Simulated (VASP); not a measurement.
All values below come from PBE GGA, VASP's PBE PAW potentials (set 64) (plane waves; VASP).

A VASP calculation is set up with these files.

POSCAR:
```
RbBr(100) slab
1
    4.9667633738     0.0000000000     0.0000000000
    0.0000000000     4.9667633738     0.0000000000
    0.0000000000     0.0000000000    36.3640570443
Br Rb
6 6
Direct
  1.0000000000   0.5000000000   0.2582192602
  1.0000000000   0.5000000000   0.4517372527
  0.5000000000   1.0000000000   0.3548063502
  1.0000000000   0.5000000000   0.6451936498
  0.5000000000   1.0000000000   0.5482627473
  0.5000000000   1.0000000000   0.7417807398
  0.5000000000   1.0000000000   0.2593570062
  1.0000000000   0.5000000000   0.3549527259
  0.5000000000   0.0000000000   0.4517235313
  1.0000000000   0.5000000000   0.5482764687
  0.5000000000   1.0000000000   0.6450472741
  1.0000000000   0.5000000000   0.7406429938
```

**INCAR**
```
# general
SYSTEM  = RbBr(100) slab
PREC    = Normal
ENCUT   = 400
LREAL   = .FALSE.
LASPH   = .TRUE.

# electronic loop
EDIFF   = 1E-6
NELM    = 100
NELMIN  = 4
ALGO    = Normal
LMAXMIX = 4

# smearing
ISMEAR  = 0
SIGMA   = 0.05

# functional
GGA     = PE

# output
LWAVE   = .FALSE.
LCHARG  = .FALSE.
LORBIT  = 11
LVHAR   = .TRUE.

# other
LDIPOL  = .TRUE.
IDIPOL  = 3
DIPOL   = 0.5 0.5 0.5
```

KPOINTS:
```
Automatic
0
gamma
4 4 1
```

POTCAR, in this order: Br Rb_sv (PBE.64 set). Program: vasp_std. Read from the step before: WAVECAR.

What VASP printed:

**OSZICAR**
```
       N       E                     dE             d eps       ncg     rms          rms(c)
DAV:   1    -0.364074133413E+02   -0.36407E+02   -0.13596E-04   715   0.426E-02    0.122E-02
DAV:   2    -0.364074110441E+02    0.22973E-05   -0.31135E-05   735   0.159E-02    0.366E-03
DAV:   3    -0.364074087128E+02    0.23313E-05   -0.37033E-06   710   0.707E-03    0.224E-03
DAV:   4    -0.364074071236E+02    0.15892E-05   -0.22029E-06   560   0.653E-03    0.133E-03
DAV:   5    -0.364074066948E+02    0.42876E-06   -0.13178E-06   589   0.403E-03
   1 F= -.36407407E+02 E0= -.36407407E+02  d E =-.197918E-20
```

### OUTCAR
```
------------------------ aborting loop because EDIFF is reached ----------------------------------------
  FORCE on cell =-STRESS in cart. coord.  units (eV):
  Direction    XX          YY          ZZ          XY          YZ          ZX
  --------------------------------------------------------------------------------------
  Total       -0.8231803     -0.8231803     -0.2613805      0.0000000      0.0000000      0.0000000
  in kB       -1.4702333     -1.4702333     -0.4668362      0.0000000      0.0000000      0.0000000
  external PRESSURE =      -1.1357676 kB  Pullay stress =       0.0000000 kB
  volume of cell :      897.06
      direct lattice vectors                 reciprocal lattice vectors
     4.966763374  0.000000000  0.000000000     0.201338362  0.000000000  0.000000000
     0.000000000  4.966763374  0.000000000     0.000000000  0.201338362  0.000000000
     0.000000000  0.000000000 36.364057044     0.000000000  0.000000000  0.027499682
 POSITION                                       TOTAL-FORCE (eV/Angst)
 -----------------------------------------------------------------------------------
      0.00000      2.48338      9.38990         0.000000     -0.000000      0.006644
      0.00000      2.48338     16.42700         0.000000      0.000000     -0.001945
      2.48338      0.00000     12.90220         0.000000     -0.000000      0.013966
      0.00000      2.48338     23.46186        -0.000000     -0.000000     -0.013966
      2.48338      0.00000     19.93706        -0.000000     -0.000000      0.001945
      2.48338      0.00000     26.97416         0.000000     -0.000000     -0.006644
      2.48338      0.00000      9.43127         0.000000     -0.000000      0.008533
      0.00000      2.48338     12.90752         0.000000      0.000000     -0.021350
      2.48338      0.00000     16.42650         0.000000     -0.000000     -0.005850
      0.00000      2.48338     19.93756         0.000000     -0.000000      0.005850
      2.48338      0.00000     23.45654        -0.000000     -0.000000      0.021350
      0.00000      2.48338     26.93278         0.000000     -0.000000     -0.008533
 -----------------------------------------------------------------------------------
    total drift:                                0.000000      0.000000      0.000000
  FREE ENERGIE OF THE ION-ELECTRON SYSTEM (eV)
  ---------------------------------------------------
  free  energy   TOTEN  =       -36.4074066948 eV

  energy  without entropy=      -36.4074066948  energy(sigma->0) =      -36.40740669

 total charge

# of ion       s       p       d       tot
------------------------------------------
    1        1.599   3.281   0.001   4.881
    2        1.599   3.289   0.001   4.889
    3        1.599   3.289   0.001   4.890
    4        1.599   3.289   0.001   4.890
    5        1.599   3.289   0.001   4.889
    6        1.599   3.281   0.001   4.881
    7        1.938   5.354   0.018   7.309
    8        1.939   5.355   0.019   7.312
    9        1.938   5.355   0.019   7.312
   10        1.938   5.355   0.019   7.312
   11        1.939   5.355   0.019   7.312
   12        1.938   5.354   0.018   7.309
--------------------------------------------------
tot         21.226  51.843   0.116  73.185
```
(Selected blocks of OUTCAR.)

The cell is a thin slab with vacuum, built from RbBr (rock salt): (100) face.
